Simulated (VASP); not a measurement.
All values below come from PBE GGA, VASP's PBE PAW potentials (set 64) (plane waves; VASP).

VASP ran on this input.

**KPOINTS**
```
Automatic mesh
0
Gamma
  4 4 4
```

INCAR:
```
LWAVE = .TRUE.
ISMEAR = 0   ! Gaussian
SYSTEM = SrTe
GGA = PE   ! PBE
PREC = Normal
NELM = 1   ! most electronic steps
ALGO = Exact
LASPH = .TRUE.   ! aspherical one-centre terms
NBANDS = 64
EDIFF = 1E-8   ! SCF stop (eV)
LOPTICS = .TRUE.
LREAL = .FALSE.   ! projection in real space or not
SIGMA = 0.01   ! width (eV)
ENCUT = 500   ! plane-wave cut-off (eV)
LCHARG = .FALSE.
```

**POSCAR**
```
SrTe
1
    0.0000000000     3.3300000000     3.3300000000
    3.3300000000     0.0000000000     3.3300000000
    3.3300000000     3.3300000000     0.0000000000
Sr Te
1 1
Direct
  0.0000000000   0.0000000000   0.0000000000
  0.5000000000   0.5000000000   0.5000000000
```

POTCAR, in this order: Sr_sv_GW Te_GW (PBE.64 set). Program: vasp_std. Read from the step before: WAVECAR.

What VASP printed:

File OUTCAR:
```
 ion  position               nearest neighbor table
   1  0.000  0.000  0.000-   2 3.33   2 3.33   2 3.33   2 3.33   2 3.33   2 3.33
   2  0.500  0.500  0.500-   1 3.33   1 3.33   1 3.33   1 3.33   1 3.33   1 3.33
  LATTYP: Found a face centered cubic cell.
 ALAT       =     6.6600000000
 Subroutine PRICEL returns:
 Original cell was already a primitive cell.
 Subroutine GETGRP returns: Found 48 space group operations
The static configuration has the point symmetry O_h .
The dynamic configuration has the point symmetry O_h .
 Subroutine INISYM returns: Found 48 space group operations
 Subroutine IBZKPT returns following result:
 Found      8 irreducible k-points:

 Following reciprocal coordinates:
            Coordinates               Weight
  0.000000  0.000000  0.000000      1.000000
  0.250000  0.000000  0.000000      8.000000
  0.500000  0.000000  0.000000      4.000000
  0.250000  0.250000  0.000000      6.000000
  0.500000  0.250000  0.000000     24.000000
 -0.250000  0.250000  0.000000     12.000000
  0.500000  0.500000  0.000000      3.000000
 -0.250000  0.500000  0.250000      6.000000
   k-points           NKPTS =      8   k-points in BZ     NKDIM =      8   number of bands    NBANDS=     64
   number of dos      NEDOS =    301   number of ions     NIONS =      2
   total plane-waves  NPLWV =  21952
   dimension x,y,z NGX =    28 NGY =   28 NGZ =   28
   dimension x,y,z NGXF=    56 NGYF=   56 NGZF=   56
   ions per type =               1   1
   PREC   = normal    normal or accurate (medium, high low for compatibility)
   ISTART =      1    job   : 0-new  1-cont  2-samecut
   ICHARG =      0    charge: 1-file 2-atom 10-const
   ISPIN  =      1    spin polarized calculation?
   LNONCOLLINEAR =      F non collinear calculations
   LSORBIT =      F    spin-orbit coupling
   INIWAV =      1    electr: 0-lowe 1-rand  2-diag
   ENCUT  =  500.0 eV  36.75 Ry    6.06 a.u.   8.59  8.59  8.59*2*pi/ulx,y,z
   NELM   =      1;   NELMIN=  2; NELMDL=  0     # of ELM steps
   EDIFF  = 0.1E-07   stopping-criterion for ELM
...
```

OSZICAR:
```
       N       E                     dE             d eps       ncg     rms          rms(c)
DIA:   1    -0.129768099406E+02   -0.12977E+02    0.00000E+00     0   0.000E+00
   1 F= -.12976810E+02 E0= -.12976810E+02  d E =-.443497E-29
 imaginary and real dielectric function
```

OUTCAR:
```


 plasma frequency squared (from intraband transitions) (eV^2)
  --------------------------------------------------------------------------------------
       0.000      -0.000       0.000
      -0.000       0.000      -0.000
       0.000      -0.000       0.000

 plasma frequency squared (from interband transitions, int dw w eps(2)(w)) (eV^2)
  --------------------------------------------------------------------------------------
     301.010       0.000      -0.000       0.000       0.000       0.000
      -0.000      -0.000     301.010       0.000      -0.000       0.000
       0.000      -0.000      -0.000      -0.000     301.010       0.000
```
(Selected blocks of OUTCAR.)

### OUTCAR
```
 val. band max:        3.5648702634   @ k =   0.0000   0.0000   0.0000

 cond. band min:       5.2669356717   @ k =   0.5000   0.5000   0.0000



 k-point     1 :       0.0000    0.0000    0.0000
  band No.  band energies     occupation
      1     -31.0773      2.00000
      2     -13.0654      2.00000
      3     -13.0654      2.00000
      4     -13.0654      2.00000
      5      -6.4045      2.00000
      6       3.5649      2.00000
      7       3.5649      2.00000
      8       3.5649      2.00000
      9       6.4214      0.00000
     10       6.8465      0.00000
     11       6.8465      0.00000
     12       6.8465      0.00000
     13       7.4964      0.00000
     14       7.4964      0.00000
     15      11.0213      0.00000
     16      15.4535      0.00000
     17      15.4535      0.00000
     18      15.4535      0.00000
     19      15.7845      0.00000
     20      15.7845      0.00000
     21      15.7845      0.00000
     22      18.8261      0.00000
     23      18.8261      0.00000
     24      20.3535      0.00000
     25      22.2818      0.00000
     26      22.2818      0.00000
     27      22.2818      0.00000
     28      24.2445      0.00000
     29      24.2445      0.00000
     30      24.2445      0.00000
     31      25.3731      0.00000
     32      25.3731      0.00000
     33      28.0625      0.00000
     34      28.0625      0.00000
     35      28.0625      0.00000
     36      29.4642      0.00000
     37      29.4642      0.00000
     38      29.4642      0.00000
     39      30.4942      0.00000
     40      30.4942      0.00000
     41      30.4942      0.00000
     42      31.0448      0.00000
     43      32.0968      0.00000
     44      33.0525      0.00000
     45      34.0947      0.00000
     46      34.0947      0.00000
     47      34.0947      0.00000
     48      35.9745      0.00000
     49      35.9745      0.00000
     50      35.9745      0.00000
     51      36.0944      0.00000
     52      36.0944      0.00000
...
```

The density is held fixed in this step, so its total energy and stress have no physical meaning. Unless said otherwise, spin-orbit coupling is left out, though it shifts the bands of the heavy elements here.

The compound is SrTe in the rock salt structure. The cell was not relaxed at this level.
